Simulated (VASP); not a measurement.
Here is the system:

```xyz
73
Lattice="9.3112 0.0000 0.0000 0.0000 9.3112 0.0000 0.0000 0.0000 8.9060" Properties=species:S:1:pos:R:3 pbc="T T T"
Ti     0.0000     0.0000     0.0000
Ti     2.2912     2.2860     1.5132
Ti     0.0000     0.0000     2.9687
Ti     2.2949     2.2821     4.4322
Ti     0.0000     0.0000     5.9374
Ti     2.3278     2.3278     7.4217
Ti     0.0000     4.6556     0.0000
Ti     2.2822     6.9464     1.4850
Ti     0.0043     4.6163     3.0004
Ti     2.2995     6.9850     4.4556
Ti     9.2891     4.7006     5.9768
Ti     2.3278     6.9834     7.4217
Ti     4.6556     0.0000     0.0000
Ti     6.9834     2.3278     1.4843
Ti     4.6556     0.0000     2.9687
Ti     6.9834     2.3278     4.4530
Ti     4.6556     0.0000     5.9374
Ti     6.9834     2.3278     7.4217
Ti     4.6556     4.6556     0.0000
Ti     6.9834     6.9834     1.4843
Ti     4.6517     4.6762     3.0148
Ti     6.9834     6.9834     4.4530
Ti     4.6130     4.6876     5.9434
Ti     6.9834     6.9834     7.4217
Ti     2.3496     4.6637     3.6615
O      1.4200     1.4200     0.0000
O      3.7478     0.9078     1.4843
O      0.9420     3.7568     1.4639
O      3.2357     3.2357     0.0000
O      1.4200     1.4200     2.9687
O      3.7478     0.9078     4.4530
O      0.9126     3.7420     4.4065
O      3.2684     3.2127     2.9355
O      1.4200     1.4200     5.9374
O      3.7478     0.9078     7.4217
O      0.9078     3.7478     7.4217
O      3.2222     3.2290     5.9792
O      1.4200     6.0756     0.0000
O      3.7232     5.5997     1.5028
O      0.9078     8.4034     1.4843
O      3.2357     7.8913     0.0000
O      1.3974     6.1166     2.9607
O      3.7933     5.5925     4.4512
O      0.9078     8.4034     4.4530
O      3.2357     7.8913     2.9687
O      1.4449     6.0858     5.9784
O      3.7478     5.5635     7.4217
O      0.9078     8.4034     7.4217
O      3.2357     7.8913     5.9374
O      6.0756     1.4200     0.0000
O      8.4034     0.9078     1.4843
O      5.5635     3.7478     1.4843
O      7.8913     3.2357     0.0000
O      6.0756     1.4200     2.9687
O      8.4034     0.9078     4.4530
O      5.5635     3.7478     4.4530
O      7.8913     3.2357     2.9687
O      6.0756     1.4200     5.9374
O      8.4034     0.9078     7.4217
O      5.5635     3.7478     7.4217
O      7.8913     3.2357     5.9374
O      6.0756     6.0756     0.0000
O      8.4034     5.5635     1.4843
O      5.5635     8.4034     1.4843
O      7.8913     7.8913     0.0000
O      6.0756     6.0756     2.9687
O      8.4034     5.5635     4.4530
O      5.5635     8.4034     4.4530
O      7.8913     7.8913     2.9687
O      6.0756     6.0756     5.9374
O      8.4034     5.5635     7.4217
O      5.5635     8.4034     7.4217
O      7.8913     7.8913     5.9374
```
Cell charge -1.

These are PBE GGA, VASP's PBE PAW potentials (set 64) (plane waves; VASP) values and carry that method's errors. Numerical set-up: PREC = Normal, LREAL = Auto, ISYM = 0, NELECT = 389.0, EDIFF = 1E-5, 400 eV cut-off, 1×1×1 Γ-centred mesh, Gaussian smearing of 0.050 eV, potentials Ti O. Starting moments (MAGMOM): 73*0.0137. The cell's moment is fixed (NUPDOWN = 1).

The cell is charged, with a uniform compensating background. The supercell is sampled at Γ alone, which is coarse: total energies, pressure and levels can be off, energies of defects by several tenths of an eV.

The ions are relaxed. Give the cell that the relaxation ends in.

```xyz
73
Lattice="9.3112 0.0000 0.0000 0.0000 9.3112 0.0000 0.0000 0.0000 8.9060" Properties=species:S:1:pos:R:3 pbc="T T T"
Ti     9.2334     9.3070     8.8864
Ti     2.3311     2.1354     1.4410
Ti     9.2410     9.2946     2.9815
Ti     2.3283     2.1367     4.5129
Ti     9.2362     9.3072     5.9818
Ti     2.3858     2.3254     7.4318
Ti     0.0659     4.6438     8.9032
Ti     2.3238     7.1726     1.4423
Ti     9.0654     4.7350     2.9800
Ti     2.3271     7.1725     4.5135
Ti     0.0685     4.6458     5.9621
Ti     2.2641     6.9873     7.4325
Ti     4.7286     0.0026     8.8871
Ti     6.9996     2.3090     1.4666
Ti     4.7245     0.0097     2.9822
Ti     7.0010     2.3092     4.4964
Ti     4.7242     0.0036     5.9830
Ti     6.9804     2.4210     7.4332
Ti     4.5851     4.6681     8.9022
Ti     6.9625     6.9976     1.4659
Ti     4.8993     4.5703     2.9813
Ti     6.9623     6.9984     4.4960
Ti     4.5837     4.6665     5.9640
Ti     6.9844     6.8915     7.4326
Ti     2.3242     4.6529     2.9778
O      1.3673     1.4116     8.8943
O      3.7187     0.8432     1.4795
O      1.0823     3.8662     1.5795
O      3.2684     3.1929     0.0341
O      1.3562     1.4349     2.9785
O      3.7196     0.8456     4.4806
O      1.0812     3.8652     4.3763
O      3.4028     3.0646     2.9804
O      1.3688     1.4096     5.9691
O      3.7505     0.9032     7.4345
O      0.9812     3.7480     7.4329
O      3.2655     3.1964     5.9236
O      1.3828     6.1195     0.0331
O      3.5687     5.4464     1.5820
O      0.9356     8.4675     1.4792
O      3.2860     7.9014     8.8950
O      1.2571     6.2487     2.9806
O      3.5701     5.4472     4.3747
O      0.9353     8.4654     4.4803
O      3.3014     7.8776     2.9791
O      1.3862     6.1163     5.9249
O      3.6698     5.5643     7.4333
O      0.9058     8.4120     7.4340
O      3.2843     7.9034     5.9687
O      6.0700     1.4311     0.0024
O      8.3643     0.8959     1.5012
O      5.6645     3.7728     1.4447
O      7.9823     3.2253     0.0128
O      6.0385     1.4426     2.9802
O      8.3630     0.8942     4.4599
O      5.6659     3.7733     4.5162
O      7.9236     3.2133     2.9808
O      6.0681     1.4329     5.9588
O      8.3553     0.9105     7.4327
O      5.5489     3.7552     7.4324
O      7.9843     3.2234     5.9479
O      5.9785     6.0878     0.0136
O      8.2998     5.5426     1.4464
O      5.6029     8.4218     1.4998
O      7.8959     7.8836     0.0014
O      6.0330     6.1040     2.9809
O      8.2988     5.5414     4.5132
O      5.6043     8.4234     4.4626
O      7.9262     7.8730     2.9797
O      5.9773     6.0891     5.9471
O      8.4133     5.5570     7.4318
O      5.6068     8.4034     7.4327
O      7.8982     7.8816     5.9599
```
Cell charge -1. The cell ends with 1.00 μB, on the first 30 sites 0.08 -0.11 0.05 -0.11 0.08 -0.15 0.15 0.12 0.03 0.11 0.15 0.18 0.12 0.16 0.11 0.16 0.12 0.21 0.11 -0.14 0.01 -0.14 0.11 -0.18 -0.08 0.00 0.00 -0.01 0.01 0.00 μB.

How much energy does the relaxation gain?

The energy (σ→0) changes by -63.4 meV/atom, in 41 ionic steps.

The cell is a supercell with a defect, built from TiO2 (rutile): Ti_i, charge -1. Interstitial Ti is a donor, so this charge leaves five excess electrons in Ti 3d states. Here their spin is spread thinly over many Ti sites. PBE without a U tends to spread such electrons instead of trapping them as polarons, and the total moment was fixed, so a state with localised electrons or another moment may lie lower and relax differently.
